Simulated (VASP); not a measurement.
# TePdSe in VASP: notebook, part 3 of 3

VASP 6.6.1. The steps go on from the part before.

### Step 5. Single point, PBE+D3(BJ)

INCAR

```
PREC = Accurate
ENCUT = 520
EDIFF = 1E-6
ISMEAR = 0
SIGMA = 0.1
LREAL = F
LASPH = T
NELM = 100
ALGO = Fast
ISIF = 2
LWAVE = F
LCHARG = T
LDIPOL = T
IDIPOL = 3
DIPOL = 0.5 0.5 0.392
GGA = PE
IVDW = 12
LELF = T
LVHAR = T
LVACPOTAV = T
NBANDS = 31
```

KPOINTS

```
regular mesh
0
Gamma
  9 9 1
```

POSCAR

```
TePdSe
1.0
    3.6840129341      0.0000000000      0.0000000000
   -1.8420064670      3.1904487888      0.0000000000
    0.0000000000      0.0000000000     23.6296283445
Pd Se Te
2 2 2
Direct
    0.0000000000      0.0000000000      0.2601886533
    0.0000000000      0.0000000000      0.5244038115
    0.3333333333      0.6666666667      0.3201410560
    0.3333333333      0.6666666667      0.4644514087
    0.3333333333      0.6666666667      0.1904388818
    0.3333333333      0.6666666667      0.5941535829
```

Potentials or basis: VASP PAW PBE potentials, release 64 (Pd, Se, Te).

Started as:

```bash
$ cat potpaw_PBE.64/Pd/POTCAR potpaw_PBE.64/Se/POTCAR potpaw_PBE.64/Te/POTCAR > POTCAR
$ mpirun -np 1 vasp_std > vasp.out
```

OUTCAR:

```text
PREC = Accurate
   ENCUT = 520
   EDIFF = 1E-6
   ISMEAR = 0
   LREAL = F
   LASPH = T
   NELM = 100
   ISIF = 2
   GGA = PE
   IVDW = 12
 IVDW          = 12

 ion  position               nearest neighbor table
   1  0.000  0.000  0.260-   3 2.56   3 2.56   3 2.56   5 2.69   5 2.69   5 2.69
   2  0.000  0.000  0.524-   4 2.56   4 2.56   4 2.56   6 2.69   6 2.69   6 2.69
   3  0.333  0.667  0.320-   1 2.56   1 2.56   1 2.56   5 3.06
   4  0.333  0.667  0.464-   2 2.56   2 2.56   2 2.56   6 3.06
   5  0.333  0.667  0.190-   1 2.69   1 2.69   1 2.69   3 3.06
   6  0.333  0.667  0.594-   2 2.69   2 2.69   2 2.69   4 3.06

  LATTYP: Found a hexagonal cell.
 ALAT       =     3.6840129341
 C/A-ratio  =     6.4141002671

  Lattice vectors:

 A1 = (   3.6840129341,   0.0000000000,   0.0000000000)
 A2 = (  -1.8420064670,   3.1904487888,   0.0000000000)
 A3 = (   0.0000000000,   0.0000000000,  23.6296283445)

Analysis of symmetry for initial positions (statically):
=====================================================================
 Subroutine PRICEL returns:
 Original cell was already a primitive cell.

 Routine SETGRP: Setting up the symmetry group for a
 hexagonal supercell.

 Subroutine GETGRP returns: Found 12 space group operations
 (whereof  6 operations were pure point group operations)
 out of a pool of 24 trial point group operations.

The static configuration has the point symmetry C_3v.
 The point group associated with its full space group is D_3h.

Analysis of symmetry for dynamics (positions and initial velocities):
=====================================================================
 Subroutine PRICEL returns:
 Original cell was already a primitive cell.

 Routine SETGRP: Setting up the symmetry group for a
 hexagonal supercell.

 Subroutine GETGRP returns: Found 12 space group operations
 (whereof  6 operations were pure point group operations)
 out of a pool of 24 trial point group operations.

The dynamic configuration has the point symmetry C_3v.
 The point group associated with its full space group is D_3h.

 Subroutine INISYM returns: Found 12 space group operations
 (whereof  6 operations are pure point group operations),
 and found     1 'primitive' translations

----------------------------------------------------------------------------------------

                                     Primitive cell

  volume of cell :     277.7345

  direct lattice vectors                    reciprocal lattice vectors
     3.684012934  0.000000000  0.000000000     0.271443130  0.156717764  0.000000000
    -1.842006467  3.190448789  0.000000000     0.000000000  0.313435528  0.000000000
     0.000000000  0.000000000 23.629628344     0.000000000  0.000000000  0.042319752

  length of vectors
     3.684012934  3.684012934 23.629628344     0.313435528  0.313435528  0.042319752

  position of ions in fractional coordinates (direct lattice)
     0.000000000  0.000000000  0.260188653
     0.000000000  0.000000000  0.524403812
     0.333333333  0.666666667  0.320141056
     0.333333333  0.666666667  0.464451409
     0.333333333  0.666666667  0.190438882
     0.333333333  0.666666667  0.594153583

  ion indices of the primitive-cell ions
   primitive index   ion index
                 1           1
[... 45 lines left out ...]
  0.333333  0.333333  0.000000      2.000000
   k-points           NKPTS =     12   k-points in BZ     NKDIM =     12   number of bands    NBANDS=     31
   number of dos      NEDOS =    301   number of ions     NIONS =      6
   total plane-waves  NPLWV = 141120
   dimension x,y,z NGX =    28 NGY =   28 NGZ =  180
   dimension x,y,z NGXF=    56 NGYF=   56 NGZF=  360
   ions per type =               2   2   2
   NGX,Y,Z   is equivalent  to a cutoff of  12.64, 12.64, 12.66 a.u.
   NGXF,Y,Z  is equivalent  to a cutoff of  25.27, 25.27, 25.33 a.u.
 SYSTEM =  unknown system
   PREC   = accura    normal or accurate (medium, high low for compatibility)
   ISTART =      0    job   : 0-new  1-cont  2-samecut
   ICHARG =      2    charge: 1-file 2-atom 10-const
   ISPIN  =      1    spin polarized calculation?
   LNONCOLLINEAR =      F non collinear calculations
   LSORBIT =      F    spin-orbit coupling
   LASPH  =      T    aspherical Exc in radial PAW
   ENCUT  =  520.0 eV  38.22 Ry    6.18 a.u.   6.85  6.85 43.94*2*pi/ulx,y,z
   NELM   =    100;   NELMIN=  2; NELMDL= -5     # of ELM steps
   EDIFF  = 0.1E-05   stopping-criterion for ELM
   LREAL  =      F    real-space projection
   EDIFFG = 0.1E-04   stopping-criterion for IOM
   NSW    =      0    number of steps for IOM
   IBRION =     -1    ionic relax: 0-MD 1-quasi-New 2-CG
   NFREE  =      0    steps in history (QN), initial steepest desc. (CG)
   ISIF   =      2    stress and relaxation
   ISYM   =      2    0-nonsym 1-usesym 2-fastsym
   POTIM  = 0.5000    time-step for ionic-motion
   TEBEG  =    0.0;   TEEND  =   0.0 temperature during run
   PSTRESS=    0.0 pullay stress
   NELECT =      44.0000    total number of electrons
   NUPDOWN=      -1.0000    fix difference up-down
   EMIN   =  10.00;   EMAX   =-10.00  energy-range for DOS
   EFERMI =   0.00;   METHOD = LEGACY
   ISMEAR =     0;   SIGMA  =   0.10  broadening in eV -4-tet -1-fermi 0-gaus
   EFERMI_NEDOS =   21; number of points for ismear=-14 and -15
   IALGO  =     68    algorithm
   IMIX   =      4    mixing-type and parameters
     AMIX     =   0.40;   BMIX     =  1.00
     AMIX_MAG =   1.60;   BMIX_MAG =  1.00
  volume/ion in A,a.u.               =      46.29       312.37
  Fermi-wavevector in a.u.,A,eV,Ry     =   0.885827  1.673971 10.676359  0.784690
  Thomas-Fermi vector in A             =   2.006913
   LORBIT       =      0    0 simple, 1 ext, 2 COOP (PROOUT), +10 PAW based schemes
   GGA     = PE    functional components
   LHFCALC =     F    Hartree Fock is set to
   AEXX    =    0.0000 exact exchange contribution
   IVDW    =    12    specifies the selected vdW correction
   LEPSILON=     F    determine dielectric tensor
   LRPA    =     F    only Hartree local field effects (RPA)
 non-spin polarized calculation
 RMM-DIIS sequential band-by-band and
 Gauss-broadening in eV      SIGMA  =   0.10
  energy-cutoff  :      520.00
  volume of cell :      277.73
 maximum number of plane-waves:      7515
 NGX is ok and might be reduce to    28
   NGX = 13   NGY = 13   NGZ = 87

 dipolmoment           0.000000      0.000000      0.000001 electrons x Angstroem

 number of electron      43.9999993 magnetization

 dipolmoment           0.000000      0.000000     -0.000001 electrons x Angstroem

 Free energy of the ion-electron system (eV)
  ---------------------------------------------------
  ext. energy  EPLUGINS =         0.00000000
  ---------------------------------------------------
  free energy    TOTEN  =       -24.06127352 eV

  energy without entropy =      -24.03613226  energy(sigma->0) =      -24.04870289

 E-fermi :   1.1406     XC(G=0):  -5.8254

 val. band max:        1.1029047757   @ k =   0.3333   0.2222   0.0000
 cond. band min:       1.1437014029   @ k =   0.1111   0.1111   0.0000
 fundamental gap:      0.0407966272
 Fermi energy:         1.1406238876

 k-point     1 :       0.0000    0.0000    0.0000
  band No.  band energies     occupation
      1     -12.9761      2.00000
      2     -12.8051      2.00000
      3     -11.1244      2.00000
      4     -11.0403      2.00000
      5      -4.7501      2.00000
      6      -4.2940      2.00000
[... 397 lines left out ...]
     30       6.1234      0.00000
     31       8.3504      0.00000

------------------------ aborting loop because EDIFF is reached ----------------------------------------

 Edisp (eV)   -2.19871

 E8    (eV) :    -0.9899

  FORCE on cell =-STRESS in cart. coord.  units (eV):
  Direction    XX          YY          ZZ          XY          YZ          ZX
  --------------------------------------------------------------------------------------
  -------------------------------------------------------------------------------------
  Total       0.09142     0.09142    -1.09152     0.00000     0.00000     0.00000
  in kB       0.52739     0.52739    -6.29670     0.00000     0.00000     0.00000
  external pressure =       -1.75 kB  Pullay stress =        0.00 kB

 VOLUME and BASIS-vectors are now :
 -----------------------------------------------------------------------------
  energy-cutoff  :      520.00
  volume of cell :      277.73
      direct lattice vectors                 reciprocal lattice vectors
     3.684012934  0.000000000  0.000000000     0.271443130  0.156717764  0.000000000
    -1.842006467  3.190448789  0.000000000     0.000000000  0.313435528  0.000000000
     0.000000000  0.000000000 23.629628344     0.000000000  0.000000000  0.042319752

 POSITION                                       TOTAL-FORCE (eV/Angst)
 -----------------------------------------------------------------------------------
      0.00000      0.00000      6.14816         0.000000     -0.000000      0.240680
      0.00000      0.00000     12.39147         0.000000     -0.000000     -0.240680
     -0.00000      2.12697      7.56481        -0.000000      0.000000      0.312685
     -0.00000      2.12697     10.97481        -0.000000     -0.000000     -0.312685
     -0.00000      2.12697      4.50000         0.000000     -0.000000     -0.159671
     -0.00000      2.12697     14.03963         0.000000     -0.000000      0.159671
 -----------------------------------------------------------------------------------
    total drift:                                0.000000     -0.000000     -0.000151

  FREE ENERGIE OF THE ION-ELECTRON SYSTEM (eV)
  ---------------------------------------------------
  free  energy   TOTEN  =       -26.2599835561 eV

  energy  without entropy=      -26.2348422991  energy(sigma->0) =      -26.24741293

 vacuum level on the upper side and lower side of the slab         5.542         5.542
```

It took 3 min on 1 thread of Intel Xeon Platinum 8259CL at 2.50GHz (Skylake/Cascade Lake), shared host; peak memory 0.44 GiB.

What came out:

```
Free energy                     : -26.2600 eV
Largest force                   : 0.313 eV/Å
Band gap on the k mesh          : none (metal or under the smearing width)
Dispersion energy per atom      : -0.366 eV
Work function of the upper face : 4.40 eV
Work function of the lower face : 4.40 eV
```

Forces on the atoms (eV/Å):
```
Pd   0.000  0.000  0.241
Pd   0.000  0.000 -0.241
Se   0.000  0.000  0.313
Se   0.000  0.000 -0.313
Te   0.000  0.000 -0.160
Te   0.000  0.000  0.160
```

The run has no spin-orbit coupling, so splittings on Te are missing.

### Step 6. The runs side by side

```csv
cell,gap on the mesh (eV),largest force (eV/Å),work function (eV)
"upper layer slid by (0/6, 1/6) of the cell",none,0.30,4.38
"upper layer slid by (1/6, 2/6) of the cell",none,0.28,-
"upper layer slid by (0/6, 0/6) of the cell",none,0.31,-
as given,none,0.31,4.40
```

Alike in all rows: task single point; level PBE+D3(BJ); potentials or basis VASP PAW PBE potentials, release 64 (Pd, Se, Te); no spin polarisation; k mesh 9 × 9 × 1; cutoff (eV) 520; smearing gaussian 0.1 eV.

Absolute energies hang on the potentials; compare differences alone.
